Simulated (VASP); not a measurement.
A convergence study with VASP on TiCo (CsCl type): a few settings are varied, all else stays as given below, so the limit is that of these other settings. The cell's lengths are 1 % over those of the tabulated start and one atom is moved, so it is off equilibrium.

```xyz
2
Lattice="3.0199 0.0000 0.0000 0.0000 3.0199 0.0000 0.0000 0.0000 3.0199" Properties=species:S:1:pos:R:3 pbc="T T T"
Ti     0.0000     0.0000     0.0000
Co     1.5706     1.5099     1.5099
```

Calculation: PBE GGA, VASP's PBE PAW potentials (set 64) (plane waves; VASP 6.6.1). The last row used: ADDGRID = .TRUE., 500 eV cut-off, 14×14×14 Γ-centred mesh, first-order Methfessel-Paxton smearing of 0.10 eV, potentials Ti_sv Co.

| setting | E (eV/atom) | pressure (GPa) | largest force (eV/Å) | plane waves |
|---|---|---|---|---|
| ADDGRID = unset, ENCUT = 200, PREC = Low | -7.4076 | -83.31 | 0.042 | 184 |
| ADDGRID = unset, ENCUT = 200, PREC = Normal | -7.4052 | -83.43 | 0.049 | 184 |
| ADDGRID = .TRUE., ENCUT = 200, PREC = Normal | ___ | ___ | ___ | 184 |
| ADDGRID = .TRUE., ENCUT = 200, PREC = Accurate | -7.4105 | -83.83 | 0.035 | 184 |
| ADDGRID = unset, ENCUT = 300, PREC = Low | ___ | ___ | ___ | 341 |
| ADDGRID = unset, ENCUT = 300, PREC = Normal | -7.7902 | -8.05 | 0.219 | 341 |
| ADDGRID = .TRUE., ENCUT = 300, PREC = Normal | -7.7902 | -8.07 | 0.219 | 341 |
| ADDGRID = .TRUE., ENCUT = 300, PREC = Accurate | -7.7903 | -8.06 | 0.219 | 341 |
| ADDGRID = unset, ENCUT = 400, PREC = Low | -7.7945 | -8.47 | 0.219 | 516 |
| ADDGRID = unset, ENCUT = 400, PREC = Normal | -7.7922 | -8.66 | 0.221 | 516 |
| ADDGRID = .TRUE., ENCUT = 400, PREC = Normal | -7.7923 | -8.66 | 0.221 | 516 |
| ADDGRID = .TRUE., ENCUT = 400, PREC = Accurate | -7.7923 | -8.66 | 0.221 | 516 |
| ADDGRID = unset, ENCUT = 500, PREC = Low | -7.7967 | -8.02 | 0.219 | 739 |
| ADDGRID = unset, ENCUT = 500, PREC = Normal | -7.7961 | -8.02 | 0.220 | 739 |
| ADDGRID = .TRUE., ENCUT = 500, PREC = Normal | -7.7961 | -8.02 | 0.220 | 739 |
| ADDGRID = .TRUE., ENCUT = 500, PREC = Accurate | -7.7961 | -8.02 | 0.220 | 739 |

Complete the blanks.

- ADDGRID = .TRUE., ENCUT = 200, PREC = Normal, E (eV/atom): -7.4056
- ADDGRID = .TRUE., ENCUT = 200, PREC = Normal, pressure (GPa): -83.45
- ADDGRID = .TRUE., ENCUT = 200, PREC = Normal, largest force (eV/Å): 0.046
- ADDGRID = unset, ENCUT = 300, PREC = Low, E (eV/atom): -7.7924
- ADDGRID = unset, ENCUT = 300, PREC = Low, pressure (GPa): -7.88
- ADDGRID = unset, ENCUT = 300, PREC = Low, largest force (eV/Å): 0.218

Left out are rungs that failed or repeat a setting and relaxations that didn't move; long series are thinned to 24 rows.

The compound is TiCo in the CsCl type structure. The cell was not relaxed at this level, it is distorted from the ideal structure. The run is not spin-polarised, so no magnetic state was tried. The electron count is odd and the run is not spin-polarised, which forces a metal.
